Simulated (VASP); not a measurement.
Calculation: PBE GGA with D3 dispersion (zero damping), VASP's PBE PAW potentials (set 64) (plane waves; VASP).

The input files of a VASP run:

**POSCAR**
```
K2S
1
    0.0000000000     3.6982576693     3.6982576693
    3.6982576693     0.0000000000     3.6982576693
    3.6982576693     3.6982576693    -0.0000000000
K S
2 1
Direct
  0.2500000000   0.2500000000   0.2500000000
  0.7500000000   0.7500000000   0.7500000000
  0.0000000000   0.0000000000   1.0000000000
```

KPOINTS:
```
k-points along high-symmetry lines
15
Line-mode
Reciprocal
  0.000000   0.000000   0.000000 ! GAMMA
  0.500000   0.000000   0.500000 ! X

  0.500000   0.000000   0.500000 ! X
  0.625000   0.250000   0.625000 ! U

  0.375000   0.375000   0.750000 ! K
  0.000000   0.000000   0.000000 ! GAMMA

  0.000000   0.000000   0.000000 ! GAMMA
  0.500000   0.500000   0.500000 ! L

  0.500000   0.500000   0.500000 ! L
  0.500000   0.250000   0.750000 ! W

  0.500000   0.250000   0.750000 ! W
  0.500000   0.000000   0.500000 ! X
```

**INCAR**
```
! general
SYSTEM=K2S
PREC  =Accurate
ENCUT =520   ! plane-wave cut-off (eV)
LREAL =.FALSE.
LASPH =.TRUE.   ! aspherical one-centre terms
ICHARG=11   ! fixed density

! electronic loop
EDIFF =1E-7   ! SCF stop (eV)
NELM  =100
ALGO  =Normal

! smearing
ISMEAR=0   ! Gaussian
SIGMA =0.05   ! width (eV)

! functional
GGA   =PE   ! PBE
IVDW  =11

! output
LWAVE =.FALSE.
LCHARG=.FALSE.
LORBIT=11
```

POTCAR, in this order: K_sv S (PBE.64 set). Program: vasp_std. Read from the step before: CHGCAR.

What VASP printed:

**OSZICAR**
```
       N       E                     dE             d eps       ncg     rms          rms(c)
DAV:   1     0.154536770363E+03    0.15454E+03   -0.11267E+04  2880   0.129E+03
DAV:   2     0.517769176088E+01   -0.14936E+03   -0.14761E+03  2960   0.346E+02
DAV:   3    -0.893361160652E+01   -0.14111E+02   -0.13844E+02  5376   0.796E+01
DAV:   4    -0.934136832465E+01   -0.40776E+00   -0.40766E+00  4072   0.125E+01
DAV:   5    -0.935849277767E+01   -0.17124E-01   -0.17124E-01  4800   0.162E+00
DAV:   6    -0.935863101891E+01   -0.13824E-03   -0.13824E-03  4160   0.187E-01
DAV:   7    -0.935863476868E+01   -0.37498E-05   -0.37498E-05  5000   0.221E-02
DAV:   8    -0.935863483346E+01   -0.64783E-07   -0.64775E-07  4456   0.358E-03
   1 F= -.98953621E+01 E0= -.98953621E+01  d E =-.173527E-20
```

File OUTCAR:
```
 val. band max:       -0.3360883238   @ k =   0.5000   0.0000   0.5000

 cond. band min:       2.0529169893   @ k =   0.0000   0.0000   0.0000



 k-point     1 :       0.0000    0.0000    0.0000
  band No.  band energies     occupation
      1     -29.5493      2.00000
      2     -29.4659      2.00000
      3     -13.1445      2.00000
      4     -13.1445      2.00000
      5     -13.1445      2.00000
      6     -12.9048      2.00000
      7     -12.9048      2.00000
      8     -12.9048      2.00000
      9      -9.9530      2.00000
     10      -0.5341      2.00000
     11      -0.5341      2.00000
     12      -0.5341      2.00000
     13       2.0529      0.00000
     14       5.1298      0.00000
     15       5.1298      0.00000
     16       7.1484      0.00000

 k-point     2 :       0.0357    0.0000    0.0357
  band No.  band energies     occupation
      1     -29.5489      2.00000
      2     -29.4663      2.00000
      3     -13.1452      2.00000
      4     -13.1452      2.00000
      5     -13.1407      2.00000
      6     -12.9110      2.00000
      7     -12.9043      2.00000
      8     -12.9043      2.00000
      9      -9.9493      2.00000
     10      -0.5494      2.00000
     11      -0.5315      2.00000
     12      -0.5315      2.00000
     13       2.0915      0.00000
     14       5.1235      0.00000
     15       5.1399      0.00000
     16       7.1392      0.00000

 k-point     3 :       0.0714    0.0000    0.0714
  band No.  band energies     occupation
      1     -29.5479      2.00000
      2     -29.4673      2.00000
      3     -13.1476      2.00000
      4     -13.1476      2.00000
      5     -13.1297      2.00000
      6     -12.9290      2.00000
      7     -12.9029      2.00000
      8     -12.9029      2.00000
      9      -9.9386      2.00000
     10      -0.5918      2.00000
     11      -0.5237      2.00000
     12      -0.5237      2.00000
     13       2.2031      0.00000
     14       5.1006      0.00000
...
```

The density is held fixed in this step, so its total energy and stress have no physical meaning.

The compound is K2S in the antifluorite structure. It was relaxed first.
